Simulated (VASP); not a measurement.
HgS (space group F-43m): the measured cell of entry 9008848 of the Crystallography Open Database is

```
CELL_PARAMETERS angstrom
      0.00000     2.92585     2.92585
      2.92585     0.00000     2.92585
      2.92585     2.92585     0.00000
ATOMIC_POSITIONS crystal
  Hg 0.00000 0.00000 0.00000
  S  0.25000 0.25000 0.25000
```

Calculation: r2SCAN+rVV10, VASP's PBE PAW potentials (set 64) (plane waves; VASP). Run with 400 eV cut-off, 12×12×12 Γ-centred mesh, tetrahedra with Blöchl corrections, potentials Hg S.

The calculation is for a static lattice at zero pressure; the measurement, whose temperature isn't given here, holds thermal and zero-point expansion. The entry's conditions were not checked, so it may have been measured under pressure.

### Question
How far does the relaxed conventional cell lie from the measured one?

### Answer

|  | measured | computed | difference |
|---|---|---|---|
| a (Å) | 5.852 | 5.908 | +1.0 % |
| V (Å³/atom) | 25.05 | 25.78 | +2.9 % |

The structure comes from a measured HgS entry (F-43m) of the Crystallography Open Database, whose conditions weren't checked. It was relaxed first. Symmetry was kept, so distortions that lower it aren't found.
